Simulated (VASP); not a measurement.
VASP runs on Bi2Te3 (space group R-3m) share one base input (LDA (Ceperley-Alder, Perdew-Zunger), plane waves, VASP's LDA PAW potentials (set 64)) and change the settings named in each case.

### POSCAR
```
Bi2Te3
1
   10.2416820000    -2.1900000000     0.0000000000
   10.2416820000     2.1900000000     0.0000000000
    9.7733890000     0.0000000000     3.7641740000
Bi Te
2 3
Direct
  0.4000000000   0.4000000000   0.4000000000
  0.6000000000   0.6000000000   0.6000000000
  0.0000000000   0.0000000000   0.0000000000
  0.2100000000   0.2100000000   0.2100000000
  0.7900000000   0.7900000000   0.7900000000
```

File KPOINTS:
```
Automatic mesh
0
Gamma
3 3 3
0 0 0
```

INCAR:
```
ALGO = Normal
EDIFF = 1E-6
ENCUT = 300
ISIF = 2
ISMEAR = -1
LASPH = .True.
LCHARG = .False.
LMAXMIX = 4
LREAL = .False.
LWAVE = .False.
NELM = 100
PREC = Accurate
SIGMA = 0.02
SYSTEM = Bi2Te3
```

POTCAR, in this order: Bi_d Te (LDA.64 set). Program: vasp_std.

```csv
change,E(σ→0) (eV/atom),pressure (GPa),largest force (eV/Å)
base run,-4.3077,-1.44,0.182
"GGA = PS, POTCAR Bi_d Te (PBE.64 set)",-4.0498,-0.35,0.123
"GGA_COMPAT = .FALSE., LNONCOLLINEAR = .TRUE., LSORBIT = .TRUE., MAGMOM = 0.0 0.0 0.0 0.0 0.0 0.0 0.0 0.0 0.0 0.0 0.0 0.0 0.0 0.0 0.0, program vasp_ncl",-4.6559,-1.17,0.042
KPOINTS 7×7×7 Γ-centred mesh,-4.3163,-1.53,0.057
```
 Energies of different potentials or functionals have different zeros.  Unless said otherwise, spin-orbit coupling is left out, though it shifts the bands of the heavy elements here. At 300 eV the pressure can carry a Pulay error. The 3×3×3 mesh is too coarse for the forces: the largest one falls from 0.182 to 0.057 eV/Å on the 7×7×7 mesh, so the force changes in the PBEsol and spin-orbit rows, both on 3×3×3, can't be put down to the functional or to spin-orbit coupling.

Left out are runs that ran out of time, are held back, or changed the cell or the kind of run, fixed moments of cells without a moment, rows past the twelfth, gaps on odd meshes, pressures of charged cells and columns that move by less than the noise.

The structure is a typed Bi2Te3 crystal. The cell was not relaxed at this level, forces remain on its atoms.
